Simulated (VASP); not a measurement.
# Nd2SeO2: phonons from a supercell, part 2 of 5

Aim: the phonon dispersion and thermal properties of Nd2SeO2. The start is a cell from a database of measured crystal structures.

VASP 6.6.1; LDA, 4f electrons in the core; plane waves and PAW (Nd_3, Se, O).

Still holding for the runs below: The data set Nd_3 holds the 4f electrons frozen in the core, so no f bands or f moments appear.

So far. Step 2 (Relax the host): The run ended after 10 ionic steps, 0.041 eV below its first step, once forces and stress met EDIFFG = -0.02. The relaxed cell has a = 3.936, c = 6.927 Å (conventional setting).

## Step 3: Tight relaxation

Force constants are second derivatives, so residual forces and stress must first be far smaller than in an ordinary relaxation. Mesh and cutoff differ from the relaxation before, which can move the cell too.

File INCAR:

```
SYSTEM = Nd2SeO2
PREC = Accurate
ENCUT = 480
EDIFF = 1E-08
NELM = 120
ISMEAR = 0
SIGMA = 0.05
LREAL = .FALSE.
ALGO = Fast
GGA = CA
NBANDS = 26
LORBIT = 11
LWAVE = .FALSE.
LCHARG = .FALSE.
KPAR = 4
IBRION = 1
NSW = 30
ISIF = 3
EDIFFG = -0.002
POTIM = 0.4
```

File POSCAR:

```
Nd2SeO2
1.0
    3.9362442855      0.0000000000      0.0000000000
   -1.9681221427      3.4088875467      0.0000000000
    0.0000000000      0.0000000000      6.9274162715
Nd Se O
2 1 2
Direct
    0.6666666667      0.3333333333      0.7120295505
    0.3333333333      0.6666666667      0.2879704495
    0.0000000000      0.0000000000      0.0000000000
    0.6666666667      0.3333333333      0.3739247087
    0.3333333333      0.6666666667      0.6260752913
```

File KPOINTS:

```
Automatic mesh
0
Gamma
8 8 4
0 0 0
```

Potentials, in the order of the species: Nd_3, Se and O (PBE family, release 64).

Launch:

```
$ mpirun -np 4 vasp_std
```

What it wrote:

```text
[banner, memory and clock lines left out]
running    4 mpi-ranks, on    1 nodes
 distrk:  each k-point on    1 cores,    4 groups
 distr:  one band on    1 cores,    1 groups

 POSCAR found type information on POSCAR NdSeO
 POSCAR found :  3 types and       5 ions
 [... a notice as in an earlier step ...]

 LDA part: xc-table for (Slater(with rela. corr.)+CA(PZ))
 , standard interpolation
 POSCAR, INCAR and KPOINTS ok, starting setup
 FFT: planning ... GRIDC
 FFT: planning ... GRID_SOFT
 FFT: planning ... GRID
 WAVECAR not read
 entering main loop
       N       E                     dE             d eps       ncg     rms          rms(c)
DAV:   1     0.300954725927E+03    0.30095E+03   -0.19649E+04  1820   0.139E+03
DAV:   2    -0.237043537576E+02   -0.32466E+03   -0.31798E+03  2196   0.341E+02
DAV:   3    -0.457288301285E+02   -0.22024E+02   -0.21949E+02  2534   0.875E+01
DAV:   4    -0.467864281140E+02   -0.10576E+01   -0.10564E+01  2888   0.150E+01
DAV:   5    -0.468039461643E+02   -0.17518E-01   -0.17517E-01  2476   0.175E+00    0.153E+01
RMM:   6    -0.419810582101E+02    0.48229E+01   -0.22372E+01  1836   0.204E+01    0.790E+00
RMM:   7    -0.419646170936E+02    0.16441E-01   -0.31143E+00  2277   0.697E+00    0.451E+00
RMM:   8    -0.418941779447E+02    0.70439E-01   -0.78111E-01  2246   0.507E+00    0.941E-01
RMM:   9    -0.419041006718E+02   -0.99227E-02   -0.42400E-01  2736   0.221E+00    0.425E-01
RMM:  10    -0.419094388506E+02   -0.53382E-02   -0.86824E-02  2726   0.101E+00    0.267E-01
RMM:  11    -0.419130153363E+02   -0.35765E-02   -0.39786E-02  2816   0.678E-01    0.229E-01
RMM:  12    -0.419138308335E+02   -0.81550E-03   -0.19668E-02  2693   0.620E-01    0.108E-01
RMM:  13    -0.419144444946E+02   -0.61366E-03   -0.10688E-02  2740   0.348E-01    0.722E-02
RMM:  14    -0.419148062718E+02   -0.36178E-03   -0.38591E-03  2998   0.190E-01    0.708E-02
RMM:  15    -0.419149471718E+02   -0.14090E-03   -0.15759E-03  3019   0.118E-01    0.737E-02
RMM:  16    -0.419149835591E+02   -0.36387E-04   -0.49954E-04  3040   0.734E-02    0.647E-02
RMM:  17    -0.419149663562E+02    0.17203E-04   -0.25218E-04  2792   0.802E-02    0.208E-02
RMM:  18    -0.419149753293E+02   -0.89731E-05   -0.15157E-04  2756   0.600E-02    0.262E-02
RMM:  19    -0.419149725599E+02    0.27694E-05   -0.48646E-05  2773   0.318E-02    0.972E-03
RMM:  20    -0.419149736254E+02   -0.10655E-05   -0.29789E-05  2881   0.197E-02    0.348E-03
WARNING in EDDRMM: call to ZHEGV failed, returncode =   6  3     11
RMM:  21    -0.419149747748E+02   -0.11494E-05   -0.11695E-05  2986   0.126E-02    0.540E-03
 num prob  num prob  num prob  num prob  num prob  num prob  num prob  num prob RMM:  22    -0.419149749886E+02   -0.21377E-06   -0.34229E-06  2869   0.700E-03    0.391E-03
 num prob  num prob  num prob  num prob  num prob  num prob  num prob  num prob  num prob  num prob  num prob  num prob  num prob  num prob  num prob  num prob  num prob  num prob  num prob  num prob  num prob  num prob  num prob  num prob  num prob  num prob  num prob  num prob  num prob  num prob  num prob  num prob  num prob  num prob  num prob  num prob  num prob  num prob  num prob  num prob  num prob  num prob  num prob  num prob  num prob  num prob  num prob  num prob RMM:  23    -0.419149750819E+02   -0.93303E-07   -0.13554E-06  2398   0.416E-03    0.346E-03
 num prob  num prob  num prob  num prob  num prob RMM:  24    -0.419149750367E+02    0.45158E-07   -0.74268E-07  2842   0.432E-03    0.148E-03
 num prob  num prob  num prob  num prob  num prob  num prob  num prob  num prob  num prob  num prob  num prob  num prob  num prob  num prob RMM:  25    -0.419149750361E+02    0.61209E-09   -0.31953E-07  2678   0.293E-03    0.540E-04
 num prob  num prob  num prob  num prob  num prob  num prob  num prob  num prob  num prob  num prob  num prob  num prob  num prob  num prob  num prob  num prob  num prob  num prob  num prob  num prob  num prob  num prob  num prob  num prob  num prob  num prob  num prob  num prob  num prob  num prob  num prob  num prob  num prob  num prob  num prob  num prob  num prob  num prob  num prob  num prob  num prob  num prob  num prob  num prob  num prob RMM:  26    -0.419149750458E+02   -0.96366E-08   -0.12411E-07  2079   0.179E-03    0.316E-04
 num prob  num prob  num prob  num prob  num prob  num prob  num prob  num prob  num prob  num prob  num prob  num prob  num prob  num prob  num prob  num prob  num prob  num prob  num prob  num prob  num prob  num prob RMM:  27    -0.419149750526E+02   -0.68112E-08   -0.84870E-08  1914   0.136E-03
   1 F= -.41914975E+02 E0= -.41914975E+02  d E =-.419150E+02
 BRION: g(F)=  0.224E-04 g(S)=  0.244E-03
 bond charge predicted
       N       E                     dE             d eps       ncg     rms          rms(c)
DAV:   1    -0.419162771039E+02   -0.13021E-02   -0.37127E-02  2196   0.146E+00    0.242E-01
RMM:   2    -0.419151896293E+02    0.10875E-02   -0.39390E-03  1940   0.391E-01    0.702E-02
RMM:   3    -0.419150566783E+02    0.13295E-03   -0.77753E-04  2159   0.169E-01    0.279E-02
RMM:   4    -0.419150312213E+02    0.25457E-04   -0.27021E-04  2093   0.101E-01    0.170E-02
RMM:   5    -0.419150316633E+02   -0.44203E-06   -0.64431E-05  2209   0.454E-02    0.917E-03
RMM:   6    -0.419150354877E+02   -0.38244E-05   -0.22351E-05  2778   0.193E-02    0.733E-03
RMM:   7    -0.419150370392E+02   -0.15515E-05   -0.19886E-05  2477   0.193E-02    0.783E-03
WARNING in EDDRMM: call to ZHEGV failed, returncode =   8  4     19
RMM:   8    -0.419150372017E+02   -0.16248E-06   -0.44027E-06  2630   0.104E-02    0.376E-03
RMM:   9    -0.419150372065E+02   -0.48017E-08   -0.32978E-06  2697   0.730E-03    0.161E-03
 num prob  num prob  num prob  num prob  num prob  num prob  num prob  num prob  num prob  num prob  num prob  num prob RMM:  10    -0.419150373266E+02   -0.12008E-06   -0.91983E-07  2733   0.362E-03    0.226E-03
 num prob  num prob  num prob  num prob  num prob  num prob  num prob  num prob  num prob  num prob  num prob  num prob  num prob  num prob RMM:  11    -0.419150373232E+02    0.33392E-08   -0.31325E-07  2483   0.243E-03    0.175E-03
 num prob  num prob  num prob  num prob  num prob  num prob  num prob  num prob  num prob  num prob  num prob  num prob  num prob  num prob  num prob  num prob  num prob  num prob  num prob  num prob  num prob  num prob RMM:  12    -0.419150373172E+02    0.60741E-08   -0.21049E-07  2339   0.207E-03    0.101E-03
 num prob  num prob  num prob  num prob  num prob  num prob  num prob  num prob  num prob  num prob  num prob  num prob  num prob  num prob  num prob  num prob  num prob  num prob  num prob  num prob  num prob  num prob  num prob WARNING in EDDRMM: call to ZHEGV failed, returncode =   6  3     20
 num prob  num prob  num prob  num prob  num prob  num prob  num prob  num prob RMM:  13    -0.419150373248E+02   -0.76511E-08   -0.93202E-08  1693   0.144E-03
   2 F= -.41915037E+02 E0= -.41915037E+02  d E =-.622722E-04
[...]
WARNING in EDDRMM: call to ZHEGV failed, returncode =   8  4     11
[...]
num prob  num prob  num prob  num prob  num prob  num prob  num prob  num prob  num prob  num prob  num prob  num prob  num prob  num prob  num prob  num prob  num prob  num prob  num prob  num prob  num prob  num prob  num prob  num prob  num prob WARNING in EDDRMM: call to ZHEGV failed, returncode =   8  4     12
[...]
3 F= -.41915075E+02 E0= -.41915075E+02  d E =-.375867E-04
 BRION: g(F)=  0.290E-06 g(S)=  0.360E-05 retain N=  1 mean eig= 0.51
 eig:   0.514
 bond charge predicted
       N       E                     dE             d eps       ncg     rms          rms(c)
DAV:   1    -0.419150801840E+02   -0.52728E-05   -0.17148E-04  2330   0.954E-02    0.129E-02
RMM:   2    -0.419150770386E+02    0.31454E-05   -0.11528E-05  1959   0.215E-02    0.443E-03
RMM:   3    -0.419150765475E+02    0.49115E-06   -0.27409E-06  2163   0.102E-02    0.169E-03
RMM:   4    -0.419150764827E+02    0.64781E-07   -0.95734E-07  2222   0.572E-03    0.114E-03
 num prob  num prob RMM:   5    -0.419150764738E+02    0.89244E-08   -0.25913E-07  2301   0.276E-03    0.555E-04
 num prob  num prob  num prob  num prob  num prob  num prob  num prob  num prob  num prob  num prob  num prob  num prob  num prob  num prob  num prob  num prob  num prob  num prob  num prob  num prob  num prob  num prob  num prob  num prob  num prob  num prob  num prob  num prob  num prob RMM:   6    -0.419150764799E+02   -0.61013E-08   -0.32976E-08  1706   0.127E-03
   4 F= -.41915076E+02 E0= -.41915076E+02  d E =-.156840E-05
 BRION: g(F)=  0.167E-06 g(S)=  0.544E-06 retain N=  2 mean eig= 1.76
 eig:   0.482  3.038
 reached required accuracy - stopping structural energy minimisation
```

Run time: 2.2 min. Hardware: 4 MPI ranks of Intel Xeon Platinum 8488C (Sapphire Rapids), shared host; peak memory 0.81 GiB; 8.1 min of CPU time.

From OUTCAR (step 3):

```text
  LATTYP: Found a hexagonal cell.
 ALAT       =     3.9362442855
 C/A-ratio  =     1.7599050692

The static configuration has the point symmetry D_3d.

 Found     35 irreducible k-points:

   k-points           NKPTS =     35   k-points in BZ     NKDIM =     35   number of bands    NBANDS=     26

   dimension x,y,z NGX =    28 NGY =   28 NGZ =   50
   dimension x,y,z NGXF=    56 NGYF=   56 NGZF=  100

   ENCUT  =  480.0 eV  35.28 Ry    5.94 a.u.   7.03  7.03 12.38*2*pi/ulx,y,z

   NELECT =      40.0000    total number of electrons

 E-fermi :   3.5232

 k-point     1 :       0.0000    0.0000    0.0000
  band No.  band energies     occupation
    ...
     16      -0.3303      2.00000
     17      -0.0523      2.00000
     18       2.4602      2.00000
     19       3.0800      2.00000
     20       3.0800      2.00000
     21       5.6643      0.00000
     22       6.7846      0.00000
     23       6.7846      0.00000
     24       7.5270      0.00000
     25       8.4111      0.00000
    ...

 k-point     2 :       0.1250    0.0000    0.0000
  band No.  band energies     occupation
    ...
     16      -0.1414      2.00000
     17       0.3706      2.00000
     18       2.3446      2.00000
     19       2.5096      2.00000
     20       2.8968      2.00000
     21       5.9679      0.00000
     22       6.8862      0.00000
     23       7.1243      0.00000
     24       8.0081      0.00000
     25       8.2277      0.00000
    ...

  Total       -0.0013861     -0.0013861     -0.0081649     -0.0000000     -0.0000000      0.0000000
  in kB       -0.0239278     -0.0239278     -0.1409443     -0.0000000     -0.0000000      0.0000000
  external PRESSURE =      -0.0629333 kB  Pullay stress =       0.0000000 kB

  energy-cutoff  :      480.00
  volume of cell :       92.81
      direct lattice vectors                 reciprocal lattice vectors
     3.934703363 -0.000000000  0.000000000     0.254148765  0.146732858 -0.000000000
    -1.967351681  3.407553069 -0.000000000     0.000000000  0.293465716 -0.000000000
     0.000000000  0.000000000  6.922480286    -0.000000000 -0.000000000  0.144456894

 POSITION                                       TOTAL-FORCE (eV/Angst)
 -----------------------------------------------------------------------------------
      1.96735      1.13585      4.93018         0.000000      0.000000      0.000588
     -0.00000      2.27170      1.99231        -0.000000     -0.000000     -0.000588
      0.00000      0.00000      0.00000        -0.000000     -0.000000      0.000000
      1.96735      1.13585      2.58861        -0.000000     -0.000000     -0.001350
     -0.00000      2.27170      4.33387         0.000000      0.000000      0.001350
 -----------------------------------------------------------------------------------
    total drift:                               -0.000000      0.000000      0.000000

  FREE ENERGIE OF THE ION-ELECTRON SYSTEM (eV)
  ---------------------------------------------------
  free  energy   TOTEN  =       -41.9150764799 eV

  energy  without entropy=      -41.9150764799  energy(sigma->0) =      -41.91507648

 total charge
# of ion       s       p       d       tot
------------------------------------------
    1        2.093   5.889   0.862   8.845
    2        2.093   5.889   0.862   8.845
    3        1.439   2.510   0.011   3.960
    4        1.556   3.452   0.000   5.008
    5        1.556   3.452   0.000   5.008
--------------------------------------------------
tot          8.738  21.191   1.736  31.665

[... 2 parts as in an earlier step ...]

[... 7 further parts left out ...]
```

Little changed from the start: no atom moved by 0.005 Å and no cell edge by 0.1 %.

This step gave:

| Item | Value |
| --- | --- |
| electronic cycles | 59 |
| Fermi energy | 3.523 eV |
| pressure | -0.006293 GPa |
| gap on the k-mesh | 2.062 eV |
| least direct gap on the k-mesh | 2.584 eV |

The run ended after 4 ionic steps, 0.000 eV below its first step, once forces and stress met EDIFFG = -0.002.

[end of part 2 of 5]

[Lines on the potential files, build, host, timing and source positions are cut from VASP's logs without a mark.]

[Logs are printed without paths, hosts, clocks, repeated set-up lines and the standing remarks that a program may print on its own settings, such as how far it seeks lower states.]

[Hosts, paths, dates, database ids (printed as entryN), source tags and the programs' standing remarks are cut or masked in the printed files.]

[Runs that stopped without an error message from VASP are left out.]
